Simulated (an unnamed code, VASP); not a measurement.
# GaC: VASP beside the unnamed code, part 2 of 2

One calculation is typed for both programs; each brings its own data sets. How far apart do they land? The cell is generated by rule, not measured, and may not be a known phase. Of the first pair: The cell is taken from a series of runs on this material, whose earlier steps may have relaxed, scaled, displaced or heated it; both programs get it as it stands.

VASP 6.6.1 and the unnamed code.

So far: The starting structure; the unnamed code: relaxation of cell and atoms, PBEsol, pair 1; VASP: relaxation of cell and atoms, PBEsol, pair 1; Differences.

### 5. VASP: relaxation of cell and atoms, PBEsol, pair 2

Level of this step: PBEsol; plane waves and PAW (Ga_d, C); invented cell (VASP).

The relaxed volume is the usual yardstick between codes: in a stiff, nearly cubic crystal its relative difference is about their pressure difference at one cell divided by the bulk modulus. This pair takes another cell of the material, with 4 atoms against 2 for the pair before.

INCAR

```
SYSTEM = GaC
PREC = Accurate
ENCUT = 600
EDIFF = 1E-07
NELM = 120
ISMEAR = 1
SIGMA = 0.15
LREAL = .FALSE.
ALGO = Normal
GGA = PS
NBANDS = 23
LORBIT = 11
LWAVE = .FALSE.
LCHARG = .FALSE.
ISIF = 3
IBRION = 2
NSW = 80
EDIFFG = -0.005
LASPH = .TRUE.
GGA_COMPAT = .FALSE.
NELMIN = 4
KPAR = 2
```

POSCAR

```
GaC
1.0
    4.0571740000      0.0000000000      0.0000000000
    0.0000000000      4.0571740000      0.0000000000
    0.0000000000      0.0000000000      2.6839110000
Ga C
2 2
Direct
    0.5000000000      0.5000000000      0.0000000000
    0.0000000000      0.0000000000      0.0000000000
    0.0000000000      0.5000000000      0.7782277430
    0.5000000000      0.0000000000      0.2217722570
```

KPOINTS

```
Automatic mesh
0
Gamma
10 10 14
0 0 0
```

The projector-augmented-wave data sets are Ga_d and C (PBE family, release 64).

Started as:

```
$ mpirun -np 2 vasp_std
```

Numbers of over 12 decimals in the logs are rounded to 6 here.

Output:

```text
[banner, memory and clock lines left out]
running    2 mpi-ranks, on    1 nodes
[...]
[... a notice as in an earlier step ...]

 LDA part: xc-table for (Slater+PW92), standard interpolation
 POSCAR, INCAR and KPOINTS ok, starting setup
[...]
entering main loop
       N       E                     dE             d eps       ncg     rms          rms(c)
DAV:   1     0.212570089754E+03    0.21257E+03   -0.18403E+04  8728   0.293E+03
DAV:   2     0.206388858696E+01   -0.21051E+03   -0.20225E+03  8216   0.484E+02
DAV:   3    -0.208074800841E+02   -0.22871E+02   -0.22236E+02  9016   0.124E+02
DAV:   4    -0.216333688300E+02   -0.82589E+00   -0.82014E+00  9806   0.237E+01
[...]
DAV:  12    -0.201083442720E+02    0.66166E-06   -0.93204E-06  9336   0.270E-02    0.265E-03
DAV:  13    -0.201083440073E+02    0.26471E-06   -0.24569E-06 11117   0.340E-02    0.826E-04
DAV:  14    -0.201083439805E+02    0.26770E-07   -0.22991E-07  7786   0.760E-03
   1 F= -.20108344E+02 E0= -.20108964E+02  d E =-.201083E+02
[...]
DAV:   5    -0.201084336351E+02    0.17686E-04   -0.25043E-05  9942   0.628E-02    0.230E-03
DAV:   6    -0.201084336745E+02   -0.39377E-07   -0.12585E-06  9491   0.140E-02    0.123E-03
DAV:   7    -0.201084336064E+02    0.68088E-07   -0.17159E-07  7003   0.676E-03
   2 F= -.20108434E+02 E0= -.20108983E+02  d E =-.896259E-04
 trial-energy change:   -0.000090  1 .order   -0.000079   -0.000569    0.000411
 step:   0.5963(harm=  0.5807)  dis= 0.00042  next Energy=   -20.108516 (dE=-0.172E-03)
[...]
N       E                     dE             d eps       ncg     rms          rms(c)
DAV:   1    -0.201093107782E+02   -0.87710E-03   -0.11435E-02  9093   0.220E+00    0.170E-01
DAV:   2    -0.201087111582E+02    0.59962E-03   -0.16257E-03 11076   0.903E-01    0.822E-02
DAV:   3    -0.201085339531E+02    0.17721E-03   -0.18629E-04 11560   0.279E-01    0.205E-02
DAV:   4    -0.201085176953E+02    0.16258E-04   -0.36877E-05  9546   0.511E-02    0.629E-03
DAV:   5    -0.201085147664E+02    0.29289E-05   -0.42297E-06  9897   0.263E-02    0.899E-04
DAV:   6    -0.201085147897E+02   -0.23367E-07   -0.18736E-07  6592   0.591E-03
   3 F= -.20108515E+02 E0= -.20109092E+02  d E =-.170809E-03
[...]
reached required accuracy - stopping structural energy minimisation
```

OUTCAR, selected parts (step 5):

```text
  Total       -0.0132247     -0.0132247     -0.0111983      0.0000000      0.0000000      0.0000000
  in kB       -0.4808108     -0.4808108     -0.4071361      0.0000000      0.0000000      0.0000000
  external PRESSURE =      -0.4562525 kB  Pullay stress =       0.0000000 kB

 POSITION                                       TOTAL-FORCE (eV/Angst)
 -----------------------------------------------------------------------------------
      2.02648      2.02648      0.00000         0.000000      0.000000      0.000000
      0.00000      0.00000      2.68273        -0.000000     -0.000000      0.000000
      0.00000      2.02648      2.08820        -0.000000      0.000000      0.000232
      2.02648      0.00000      0.59454        -0.000000     -0.000000     -0.000232
 -----------------------------------------------------------------------------------
    total drift:                                0.000000     -0.000000     -0.000000

  FREE ENERGIE OF THE ION-ELECTRON SYSTEM (eV)
  ---------------------------------------------------
  free  energy   TOTEN  =       -20.1085147897 eV

  energy  without entropy=      -20.1102468800  energy(sigma->0) =      -20.10909215

[... 1 part as in an earlier step ...]

[... 3 further parts left out ...]
[key lines of the parts left out:]
E-fermi :   6.6688
```

The run keeps the 16 symmetry operations of its start, so it cannot find a distortion of lower symmetry.

### 6. The unnamed code: relaxation of cell and atoms, PBEsol, pair 2

The same cell, functional, mesh and smearing now go to the unnamed code, which takes its cutoff from its data sets.

The cell is taken from a series of runs on this material, whose earlier steps may have relaxed, scaled, displaced or heated it; both programs get it as it stands.

input.yaml

```yaml
crystal:
  lattice:
    - [4.0571740904, 0.0, 0.0]
    - [0.0, 4.0571740904, 0.0]
    - [0.0, 0.0, 2.6839107886]
  atoms:
    - { symbol: Ga, position: [0.5, 0.5, 0.0] }
    - { symbol: Ga, position: [0.0, 0.0, 0.0] }
    - { symbol: C, position: [0.0, 0.5, 0.7782277196] }
    - { symbol: C, position: [0.5, 0.0, 0.2217722804] }
kpoints:
  mp_grid: { grid: [10, 10, 14] }
hamiltonian:
  xc: pbesol
  pseudopotentials: { kind: nc }
scf:
  occupations: { method: methfessel_paxton, width: 0.15 }
output:
  forces: true
  stress: true
  eigenvalues: true
relax:
  adjacent_minimum: "off"
  f_tol: 0.001
  max_steps: 60
  cell: { stress_tol: 0.01 }
```

Started as:

```
$ dft run input.yaml --threads 4 --pin off --max-ram 7168MiB --backend cpu --events-out ev --progress --plain --runs-dir out
```

Output:

```text
[...]
Crystal: 4 atoms, lattice volume = 44.179 Å³
Basis set: ecut = 1115.666836 eV, 3743 PW (Γ), exchange–correlation on 90×90×60 points (8 copies of the dense FFT grid, shifted against one another)
Bands: 21, of which v1, the nominal top of the filled ones, is band 17 counted from 1 (16 counted from 0)
Symmetry: 16 space group operations
[...]
k-points: 168 of 1400
[...]
--- Relaxed structure (1 steps of the walk, 1 accepted, 1 SCFs on fresh bases) ---
[...]
cell:  # Å, volume = 44.1789 Å³
    - [4.0571740904, 0.0, 0.0]
    - [0.0, 4.0571740904, 0.0]
    - [0.0, 0.0, 2.6839107886]
  atoms:
    - { symbol: Ga, position: [0.5, 0.5, 0.0] }
    - { symbol: Ga, position: [0.0, 0.0, 0.0] }
    - { symbol: C, position: [0.0, 0.5, 0.7782277196] }
    - { symbol: C, position: [0.5, 0.0, 0.2217722804] }
[key lines of the parts left out:]
SCF converged after 5 iterations
Free energy (F): -4476.180152 eV
Fermi energy:    12.108919 eV
P = ⅓ Tr σ = 0.0024 GPa (0.024 kbar)
```

Run time: 21 s. Hardware: 4 threads of Arm Neoverse V1, shared host.

### 7. Differences

Compared:

| quantity | unnamed code | VASP | difference |
| --- | --- | --- | --- |
| volume (Å³) | 44.18 | 44.07 | +0.25 % |
| edge a after relaxation, in the typed setting (Å) | 4.057 | 4.053 | +0.10 % |
| edge c after relaxation, in the typed setting (Å) | 2.684 | 2.683 | +0.04 % |

### 8. The unnamed code: relaxation of cell and atoms, PBEsol, pair 3

The relaxed volume is the usual yardstick between codes: in a stiff, nearly cubic crystal its relative difference is about their pressure difference at one cell divided by the bulk modulus. Its start cell is another than that of the pair before, and may be another structure of the material.

The two relaxations start from unlike cells of this crystal, so only their ends are compared.

input.yaml, the sections that differ from step 6:

```yaml
crystal:
  lattice:
    - [-2.7754559291, 0.0, 0.0]
    - [0.0, -2.7754559291, -2.7754559291]
    - [0.0, -2.7754559291, 2.7754559291]
  atoms:
    - { symbol: Ga, position: [1.0, 0.5, 0.5] }
    - { symbol: Ga, position: [1.0, 0.0, 0.0] }
    - { symbol: C, position: [0.716180698, 0.0, 0.5] }
    - { symbol: C, position: [0.283819302, 0.5, 0.0] }
kpoints:
  mp_grid: { grid: [14, 10, 10] }
relax:
  adjacent_minimum: "off"
  f_tol: 0.002
  max_steps: 120
  cell: { stress_tol: 0.03 }
# hamiltonian, scf, output: as in step 6
```

Output:

```text
[...]
Crystal: 4 atoms, lattice volume = 42.760 Å³
Basis set: ecut = 1115.666836 eV, 3611 PW (Γ), exchange–correlation on 64×90×90 points (8 copies of the dense FFT grid, shifted against one another)
Bands: 21, of which v1, the nominal top of the filled ones, is band 17 counted from 1 (16 counted from 0)
Symmetry: 16 space group operations
[...]
k-points: 168 of 1400
[...]
--- Relaxed structure (7 steps of the walk, 7 accepted, 2 SCFs on fresh bases) ---
[...]
cell:  # Å, volume = 44.1789 Å³
    - [-2.683911, 0, 0]
    - [0, -2.868855, -2.868855]
    - [0, -2.868855, 2.868855]
  atoms:
    - { symbol: Ga, position: [1.0, 0.5, 0.5] }
    - { symbol: Ga, position: [1.0, 0, 0] }
    - { symbol: C, position: [0.778228, 0.0, 0.5] }
    - { symbol: C, position: [0.221772, 0.5, 0.0] }
[key lines of the parts left out:]
SCF converged after 4 iterations
Free energy (F): -4476.180152 eV
Fermi energy:    12.108919 eV
P = ⅓ Tr σ = 0.0024 GPa (0.024 kbar)
```

Elapsed: 75 s, on 4 threads of Arm Neoverse V1, shared host.

### 9. VASP: relaxation of cell and atoms, PBEsol, pair 3

Its own start cell and the same functional, mesh and smearing now go to VASP, with its own data sets.

INCAR is that of step 5.

POSCAR

```
GaC
1.0
   -2.6805953133      0.0000000000      0.0000000000
    0.0000000000     -2.8667305709     -2.8667305709
    0.0000000000     -2.8667305709      2.8667305709
Ga C
2 2
Direct
    0.0000000000      0.5000000000      0.5000000000
    0.0000000000      0.0000000000      0.0000000000
    0.7782336562      0.0000000000      0.5000000000
    0.2217663438      0.5000000000      0.0000000000
```

KPOINTS

```
Automatic mesh
0
Gamma
14 10 10
0 0 0
```

Started as:

```
$ mpirun -np 2 vasp_std
```

Output:

```text
[... set-up lines as in an earlier step ...]
 entering main loop
       N       E                     dE             d eps       ncg     rms          rms(c)
DAV:   1     0.215500135517E+03    0.21550E+03   -0.18420E+04  8591   0.291E+03
DAV:   2     0.215757290206E+01   -0.21334E+03   -0.20488E+03  8210   0.486E+02
DAV:   3    -0.208435440455E+02   -0.23001E+02   -0.22397E+02  9086   0.125E+02
DAV:   4    -0.216400138479E+02   -0.79647E+00   -0.79273E+00  9817   0.234E+01
[...]
DAV:  12    -0.201083978162E+02    0.69128E-06   -0.93582E-06  9398   0.271E-02    0.277E-03
DAV:  13    -0.201083975262E+02    0.29002E-06   -0.25843E-06 11180   0.349E-02    0.838E-04
DAV:  14    -0.201083975013E+02    0.24871E-07   -0.23661E-07  7962   0.770E-03
   1 F= -.20108398E+02 E0= -.20109004E+02  d E =-.201084E+02
[...]
2 F= -.20108409E+02 E0= -.20108998E+02  d E =-.117919E-04
[...]
3 F= -.20108410E+02 E0= -.20108996E+02  d E =-.121032E-04
[...]
4 F= -.20108415E+02 E0= -.20108996E+02  d E =-.523124E-05
 trial-energy change:   -0.000005  1 .order   -0.000005   -0.000009   -0.000002
 step:   1.2941(harm=  1.2941)  dis= 0.00013  next Energy=   -20.108415 (dE=-0.548E-05)
 reached required accuracy - stopping structural energy minimisation
```

From OUTCAR (step 9):

```text
  Total        0.0047411     -0.0012943     -0.0012943      0.0000000      0.0000000     -0.0000000
  in kB        0.1723793     -0.0470572     -0.0470572      0.0000000      0.0000000     -0.0000000
  external PRESSURE =       0.0260883 kB  Pullay stress =       0.0000000 kB

 POSITION                                       TOTAL-FORCE (eV/Angst)
 -----------------------------------------------------------------------------------
     -2.68242     -2.86599      0.00000         0.000000      0.000000      0.000000
     -2.68242     -2.86599      2.86599         0.000000      0.000000      0.000000
     -2.08790     -1.43299      1.43299        -0.000706     -0.000000      0.000000
     -0.59452     -1.43299     -1.43299         0.000706      0.000000     -0.000000
 -----------------------------------------------------------------------------------
    total drift:                               -0.000000      0.000000     -0.000000

  FREE ENERGIE OF THE ION-ELECTRON SYSTEM (eV)
  ---------------------------------------------------
  free  energy   TOTEN  =       -20.1084148357 eV

  energy  without entropy=      -20.1101591399  energy(sigma->0) =      -20.10899627

[... 2 parts as in an earlier step ...]

[... 2 further parts left out ...]
[key lines of the parts left out:]
E-fermi :   6.6692
```

### 10. Differences

Both answers:

| quantity | unnamed code | VASP | difference |
| --- | --- | --- | --- |
| volume (Å³) | 44.18 | 44.07 | +0.26 % |
| edge a after relaxation, in the typed setting (Å) | 2.684 | 2.682 | +0.06 % |
| edge b after relaxation, in the typed setting (Å) | 4.057 | 4.053 | +0.10 % |

### 11. Results

```yaml
difference_in_volume_relaxation_of_cell_and_atoms_pbesol_pair_1: 0.15 %
difference_in_volume_relaxation_of_cell_and_atoms_pbesol_pair_2: 0.25 %
difference_in_volume_relaxation_of_cell_and_atoms_pbesol_pair_3: 0.26 %
```

**Reading.** The difference in volume is 0.26 % (relaxation of cell and atoms, PBEsol, pair 3), within the 1.2 % picked in this series as the mark of a large difference, as far as the stopping tolerances let one tell. 3 further pairs of this series are not shown here. Such differences can come from data sets, numerical settings and the points named under the comparisons, not from the functional's error against experiment.

[Lines on the potential files, build, host, timing and source positions are cut from VASP's logs without a mark.]

[Logs are printed without paths, hosts, clocks, repeated set-up lines and the standing remarks that a program may print on its own settings, such as how far it seeks lower states.]

[Hosts, paths, dates, database ids (printed as entryN), source tags and the programs' standing remarks are cut or masked in the printed files.]

[VASP runs that did not converge can be left out without a line of their own.]
